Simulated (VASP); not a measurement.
# MgSiH₄O: harmonic vibrations of a molecule

MgSiH₄O, molecule in box, 7 atoms in the cell. PBE, harmonic vibrations; PAW potentials Mg, O, Si, H (PBE set).

## Input

INCAR.step1:
```
PREC     = Accurate       # precision mode
ENCUT    = 400            # plane-wave cutoff, eV
EDIFF    = 1E-8           # SCF threshold, eV
ISMEAR   = 0              # smearing method
SIGMA    = 0.01           # smearing width, eV
ISYM     = 0            
LREAL    = False          # projectors in reciprocal space
LASPH    = True           # aspherical terms in the spheres
NELM     = 100            # most SCF steps
ALGO     = Normal         # electronic algorithm
LWAVE    = False          # write WAVECAR
LCHARG   = False          # write CHGCAR
IBRION   = 2              # ionic algorithm
NSW      = 150            # ionic steps
ISIF     = 2              # what is computed and relaxed
EDIFFG   = -0.005         # ionic threshold
POTIM    = 0.5            # step
```

INCAR.step2, as INCAR.step1 but for:
```
- IBRION = 2
- NSW = 150
- ISIF = 2
- EDIFFG = -0.005
- POTIM = 0.5
+ IBRION = 5
+ NFREE = 2
+ POTIM = 0.015
+ NSW = 1
```

KPOINTS:
```
k-points
0
Gamma
  1 1 1
```

POSCAR.step1:
```
MgSiH4O
1.0
   15.0000000000      0.0000000000      0.0000000000
    0.0000000000     12.0000000000      0.0000000000
    0.0000000000      0.0000000000     12.0000000000
Mg O Si H
1 1 1 4
Direct
    0.4206233300      0.4324083300      0.4435291700
    0.5299033300      0.4814083300      0.4796708300
    0.6279633300      0.5255916700      0.5120458300
    0.3178833300      0.3863416700      0.4095458300
    0.6761033300      0.5698750000      0.4125541700
    0.6236766700      0.6171583300      0.5961208300
    0.6838500000      0.4346916700      0.5603958300
```

Commands (each step's output is kept before the next begins):
```
cat potpaw_PBE.64/Mg/POTCAR potpaw_PBE.64/O/POTCAR potpaw_PBE.64/Si/POTCAR potpaw_PBE.64/H/POTCAR > POTCAR
cp INCAR.step1 INCAR
cp POSCAR.step1 POSCAR
mpirun -np 8 vasp_gam > vasp.out
cp CONTCAR POSCAR
cp INCAR.step2 INCAR
mpirun -np 8 vasp_gam > vasp.out
```

## Result

- Vibrations (cm⁻¹; a negative value is imaginary): 2138, 2125, 2124, 1631, 1059, 974, 933, 933, 714, 714, 496, 308, 306, 75, 69
- Zero-point energy (eV): 0.905
- Translations and rotations, which should read zero (cm⁻¹): -6, -4, -2, 8, 11, 26
- Vibrational entropy at 298 K (meV/K): 0.549
- Displaced cells: 42
- Ionic steps, all stages: 56
- Electronic steps, all stages: 1097

VASP 6.6.1 took 1432 s on 8 cores (Intel Xeon Platinum 8488C (Sapphire Rapids)), a shared host.
